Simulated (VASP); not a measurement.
# Ca3Hg (Pm-3m) in VASP: notebook

One crystal, Ca3Hg, is run at these levels: PBEsol; tasks: single point.

All numbers are computed with VASP 6.6.1; they aren't measurements. Logs are shortened: lines on timing, memory, paths and dates and some standing lists are left out, and cuts for length are marked.

## (1) The structure

The structure is cubic, space group Pm-3m (No. 221). Conventional cell: a = 4.991 Å, b = 4.991 Å, c = 4.991 Å, α = 90.00°, β = 90.00°, γ = 90.00°. Hg (site symmetry m-3m) is surrounded by 12 Ca at 3.53 Å. Ca (site symmetry 4/mmm) has 4 Hg at 3.53 Å and 8 Ca at 3.53 Å as nearest neighbours.

The cell was built by a generator and needn't be a form met in nature.

## (2) Single point, PBEsol

File INCAR:

```
SYSTEM = Ca3Hg
PREC = Accurate
ENCUT = 520
EDIFF = 1E-6
ISMEAR = -1
SIGMA = 0.1
LREAL = .False.
LASPH = .True.
NELM = 80
ALGO = Normal
ISIF = 2
LWAVE = .False.
LCHARG = .False.
GGA = PS
NBANDS = 29
```

File KPOINTS:

```
regular mesh
0
Gamma
  9 9 9
  0 0 0
```

File POSCAR:

```
Ca3Hg
1.0
    4.9911543120      0.0000000000      0.0000000000
    0.0000000000      4.9911543120      0.0000000000
    0.0000000000      0.0000000000      4.9911543120
Hg Ca
1 3
Direct
    0.0000000000      0.0000000000      0.0000000000
    0.0000000000      0.5000000000      0.5000000000
    0.5000000000      0.0000000000      0.5000000000
    0.5000000000      0.5000000000      0.0000000000
```

Potentials or basis: VASP PAW PBE potentials, release 64 (Hg, Ca_sv).

Started as:

```
> cat potpaw_PBE.64/Hg/POTCAR potpaw_PBE.64/Ca_sv/POTCAR > POTCAR
> mpirun -np 1 vasp_std > vasp.out
```

OUTCAR:

```text
SYSTEM = Ca3Hg
   PREC = Accurate
   ENCUT = 520
   EDIFF = 1E-6
   ISMEAR = -1
   LREAL = .False.
   LASPH = .True.
   NELM = 80
   ISIF = 2
   GGA = PS

 ion  position               nearest neighbor table
   1  0.000  0.000  0.000-
   2  0.000  0.500  0.500-
   3  0.500  0.000  0.500-
   4  0.500  0.500  0.000-

  LATTYP: Found a simple cubic cell.
 ALAT       =     4.9911543120

  Lattice vectors:

 A1 = (   4.9911543120,   0.0000000000,   0.0000000000)
 A2 = (   0.0000000000,   4.9911543120,   0.0000000000)
 A3 = (   0.0000000000,   0.0000000000,   4.9911543120)

Analysis of symmetry for initial positions (statically):
=====================================================================
 Subroutine PRICEL returns:
 Original cell was already a primitive cell.

 Routine SETGRP: Setting up the symmetry group for a
 simple cubic supercell.

 Subroutine GETGRP returns: Found 48 space group operations
 (whereof 48 operations were pure point group operations)
 out of a pool of 48 trial point group operations.

The static configuration has the point symmetry O_h .

Analysis of symmetry for dynamics (positions and initial velocities):
=====================================================================
 Subroutine PRICEL returns:
 Original cell was already a primitive cell.

 Routine SETGRP: Setting up the symmetry group for a
 simple cubic supercell.

 Subroutine GETGRP returns: Found 48 space group operations
 (whereof 48 operations were pure point group operations)
 out of a pool of 48 trial point group operations.

The dynamic configuration has the point symmetry O_h .

 Subroutine INISYM returns: Found 48 space group operations
 (whereof 48 operations are pure point group operations),
 and found     1 'primitive' translations

----------------------------------------------------------------------------------------

                                     Primitive cell

  volume of cell :     124.3377

  direct lattice vectors                    reciprocal lattice vectors
     4.991154312  0.000000000  0.000000000     0.200354455  0.000000000  0.000000000
     0.000000000  4.991154312  0.000000000     0.000000000  0.200354455  0.000000000
     0.000000000  0.000000000  4.991154312     0.000000000  0.000000000  0.200354455

  length of vectors
     4.991154312  4.991154312  4.991154312     0.200354455  0.200354455  0.200354455

  position of ions in fractional coordinates (direct lattice)
     0.000000000  0.000000000  0.000000000
     0.000000000  0.500000000  0.500000000
     0.500000000  0.000000000  0.500000000
     0.500000000  0.500000000  0.000000000

  ion indices of the primitive-cell ions
   primitive index   ion index
                 1           1
                 2           2
                 3           3
                 4           4

----------------------------------------------------------------------------------------

 KPOINTS: regular mesh

Automatic generation of k-mesh.
 Grid dimensions read from file:
 generate k-points for:    9    9    9

 Generating k-lattice:

  Cartesian coordinates                     Fractional coordinates (reciprocal lattice)
     0.022261606  0.000000000  0.000000000     0.111111111  0.000000000  0.000000000
     0.000000000  0.022261606  0.000000000     0.000000000  0.111111111  0.000000000
     0.000000000  0.000000000  0.022261606     0.000000000  0.000000000  0.111111111

  Length of vectors
     0.022261606  0.022261606  0.022261606

  Shift w.r.t. Gamma in fractional coordinates (k-lattice)
     0.000000000  0.000000000  0.000000000

 Subroutine IBZKPT returns following result:
 ===========================================

 Found     35 irreducible k-points:

 Following reciprocal coordinates:
            Coordinates               Weight
  0.000000  0.000000  0.000000      1.000000
  0.111111  0.000000  0.000000      6.000000
  0.222222  0.000000  0.000000      6.000000
  0.333333  0.000000  0.000000      6.000000
  0.444444  0.000000  0.000000      6.000000
  0.111111  0.111111  0.000000     12.000000
[... 16 lines left out ...]
  0.333333  0.333333  0.111111     24.000000
  0.444444  0.333333  0.111111     48.000000
 [... further k-points ...]
   k-points           NKPTS =     35   k-points in BZ     NKDIM =     35   number of bands    NBANDS=     29
   number of dos      NEDOS =    301   number of ions     NIONS =      4
   total plane-waves  NPLWV =  64000
   dimension x,y,z NGX =    40 NGY =   40 NGZ =   40
   dimension x,y,z NGXF=    80 NGYF=   80 NGZF=   80
   ions per type =               1   3
   NGX,Y,Z   is equivalent  to a cutoff of  13.32, 13.32, 13.32 a.u.
   NGXF,Y,Z  is equivalent  to a cutoff of  26.65, 26.65, 26.65 a.u.
 SYSTEM =  Ca3Hg
   PREC   = accura    normal or accurate (medium, high low for compatibility)
   ISTART =      0    job   : 0-new  1-cont  2-samecut
   ICHARG =      2    charge: 1-file 2-atom 10-const
   ISPIN  =      1    spin polarized calculation?
   LNONCOLLINEAR =      F non collinear calculations
   LSORBIT =      F    spin-orbit coupling
   LASPH  =      T    aspherical Exc in radial PAW
   ENCUT  =  520.0 eV  38.22 Ry    6.18 a.u.   9.28  9.28  9.28*2*pi/ulx,y,z
   NELM   =     80;   NELMIN=  2; NELMDL= -5     # of ELM steps
   EDIFF  = 0.1E-05   stopping-criterion for ELM
   LREAL  =      F    real-space projection
   EDIFFG = 0.1E-04   stopping-criterion for IOM
   NSW    =      0    number of steps for IOM
   IBRION =     -1    ionic relax: 0-MD 1-quasi-New 2-CG
   NFREE  =      0    steps in history (QN), initial steepest desc. (CG)
   ISIF   =      2    stress and relaxation
   ISYM   =      2    0-nonsym 1-usesym 2-fastsym
   POTIM  = 0.5000    time-step for ionic-motion
   TEBEG  =    0.0;   TEEND  =   0.0 temperature during run
   PSTRESS=    0.0 pullay stress
   NELECT =      42.0000    total number of electrons
   NUPDOWN=      -1.0000    fix difference up-down
   EMIN   =  10.00;   EMAX   =-10.00  energy-range for DOS
   EFERMI =   0.00;   METHOD = LEGACY
   ISMEAR =    -1;   SIGMA  =   0.10  broadening in eV -4-tet -1-fermi 0-gaus
   EFERMI_NEDOS =   21; number of points for ismear=-14 and -15
   IALGO  =     38    algorithm
   IMIX   =      4    mixing-type and parameters
     AMIX     =   0.40;   BMIX     =  1.00
     AMIX_MAG =   1.60;   BMIX_MAG =  1.00
  volume/ion in A,a.u.               =      31.08       209.77
  Fermi-wavevector in a.u.,A,eV,Ry     =   1.140137  2.154546 17.686373  1.299912
  Thomas-Fermi vector in A             =   2.276839
   LORBIT       =      0    0 simple, 1 ext, 2 COOP (PROOUT), +10 PAW based schemes
   GGA     = PS    functional components
   LHFCALC =     F    Hartree Fock is set to
   AEXX    =    0.0000 exact exchange contribution
   IVDW    =     0    specifies the selected vdW correction
   LEPSILON=     F    determine dielectric tensor
   LRPA    =     F    only Hartree local field effects (RPA)
 non-spin polarized calculation
  energy-cutoff  :      520.00
  volume of cell :      124.34
 maximum number of plane-waves:      3407
 NGX is ok and might be reduce to    40
   NGX = 19   NGY = 19   NGZ = 19

 number of electron      41.9999993 magnetization

 Free energy of the ion-electron system (eV)
  ---------------------------------------------------
  ext. energy  EPLUGINS =         0.00000000
  ---------------------------------------------------
  free energy    TOTEN  =        -7.91834313 eV

  energy without entropy =       -7.75867050  energy(sigma->0) =       -7.83850681

 E-fermi :   2.7810     XC(G=0):  -9.0386

 val. band max:        2.7769609095   @ k =   0.3333   0.2222   0.2222
 cond. band min:       2.7903957080   @ k =   0.2222   0.2222   0.0000
 fundamental gap:      0.0134347985
 Fermi energy:         2.7809560989

 k-point     1 :       0.0000    0.0000    0.0000
  band No.  band energies     occupation
      1     -38.6522      2.00000
      2     -38.5987      2.00000
      3     -38.5987      2.00000
      4     -19.8584      2.00000
      5     -19.8584      2.00000
      6     -19.8584      2.00000
[... 21 lines left out ...]
     28       6.4298      0.00000
     29       6.4304      0.00000

 k-point     2 :       0.1111    0.0000    0.0000
  band No.  band energies     occupation
      1     -38.6507      2.00000
      2     -38.6001      2.00000
      3     -38.5987      2.00000
      4     -19.8538      2.00000
      5     -19.8538      2.00000
      6     -19.8514      2.00000
[... 21 lines left out ...]
     28       6.3713      0.00000
     29       6.4699      0.00000

 k-point     3 :       0.2222    0.0000    0.0000
  band No.  band energies     occupation
      1     -38.6467      2.00000
      2     -38.6041      2.00000
      3     -38.5986      2.00000
      4     -19.8413      2.00000
      5     -19.8413      2.00000
      6     -19.8312      2.00000
[... 21 lines left out ...]
     28       6.1493      0.00000
     29       6.2162      0.00000

 k-point     4 :       0.3333    0.0000    0.0000
  band No.  band energies     occupation
      1     -38.6408      2.00000
      2     -38.6099      2.00000
      3     -38.5986      2.00000
      4     -19.8245      2.00000
      5     -19.8245      2.00000
      6     -19.7995      2.00000
[... 21 lines left out ...]
     28       5.5249      0.00000
     29       6.0396      0.00000

 k-point     5 :       0.4444    0.0000    0.0000
  band No.  band energies     occupation
      1     -38.6353      2.00000
      2     -38.6154      2.00000
      3     -38.5986      2.00000
      4     -19.8110      2.00000
      5     -19.8110      2.00000
      6     -19.7602      2.00000
[... 21 lines left out ...]
     28       5.2595      0.00000
     29       5.9230      0.00000
[... 510 lines left out ...]
     28       5.7888      0.00000
     29       6.1567      0.00000

 k-point    22 :       0.4444    0.2222    0.1111
  band No.  band energies     occupation
      1     -38.6302      2.00000
      2     -38.6154      2.00000
      3     -38.6035      2.00000
      4     -19.8473      2.00000
      5     -19.7934      2.00000
      6     -19.7669      2.00000
[... 21 lines left out ...]
     28       5.6418      0.00000
     29       5.9099      0.00000

 k-point    23 :       0.3333    0.3333    0.1111
  band No.  band energies     occupation
      1     -38.6306      2.00000
      2     -38.6119      2.00000
      3     -38.6065      2.00000
      4     -19.8615      2.00000
      5     -19.7999      2.00000
      6     -19.7597      2.00000
[... 21 lines left out ...]
     28       5.7297      0.00000
     29       6.1622      0.00000

 k-point    24 :       0.4444    0.3333    0.1111
  band No.  band energies     occupation
      1     -38.6258      2.00000
      2     -38.6154      2.00000
      3     -38.6078      2.00000
      4     -19.8571      2.00000
      5     -19.8168      2.00000
      6     -19.7575      2.00000
[... 21 lines left out ...]
     28       5.7300      0.00000
     29       5.9493      0.00000

 [... further k-points ...]

------------------------ aborting loop because EDIFF is reached ----------------------------------------

  FORCE on cell =-STRESS in cart. coord.  units (eV):
  Direction    XX          YY          ZZ          XY          YZ          ZX
  --------------------------------------------------------------------------------------
  -------------------------------------------------------------------------------------
  Total        0.0106682      0.0106682      0.0106682      0.0000000     -0.0000000      0.0000000
  in kB        0.1374675      0.1374675      0.1374675      0.0000000     -0.0000000      0.0000000
  external PRESSURE =       0.1374675 kB  Pullay stress =       0.0000000 kB

 VOLUME and BASIS-vectors are now :
 -----------------------------------------------------------------------------
  energy-cutoff  :      520.00
  volume of cell :      124.34
      direct lattice vectors                 reciprocal lattice vectors
     4.991154312  0.000000000  0.000000000     0.200354455  0.000000000  0.000000000
     0.000000000  4.991154312  0.000000000     0.000000000  0.200354455  0.000000000
     0.000000000  0.000000000  4.991154312     0.000000000  0.000000000  0.200354455

 POSITION                                       TOTAL-FORCE (eV/Angst)
 -----------------------------------------------------------------------------------
      0.00000      0.00000      0.00000         0.000000      0.000000      0.000000
      0.00000      2.49558      2.49558         0.000000      0.000000      0.000000
      2.49558      0.00000      2.49558         0.000000      0.000000      0.000000
      2.49558      2.49558      0.00000         0.000000      0.000000      0.000000
 -----------------------------------------------------------------------------------
    total drift:                               -0.000000     -0.000000     -0.000000

  FREE ENERGIE OF THE ION-ELECTRON SYSTEM (eV)
  ---------------------------------------------------
  free  energy   TOTEN  =        -7.9183431334 eV

  energy  without entropy=       -7.7586704954  energy(sigma->0) =       -7.83850681
```

Run time: 51 s. Hardware: 1 thread of Intel Xeon 6975P-C (Granite Rapids), shared host; peak memory 0.3 GiB.

What came out:

```
Free energy            : -7.9183 eV
Pressure               : 0.0 GPa
Band gap on the k mesh : none (metal or under the smearing width)
```

Caveat: the PAW data sets were made with another functional, which shifts forces and pressure a little.

(Continued in part 2 of 2.)
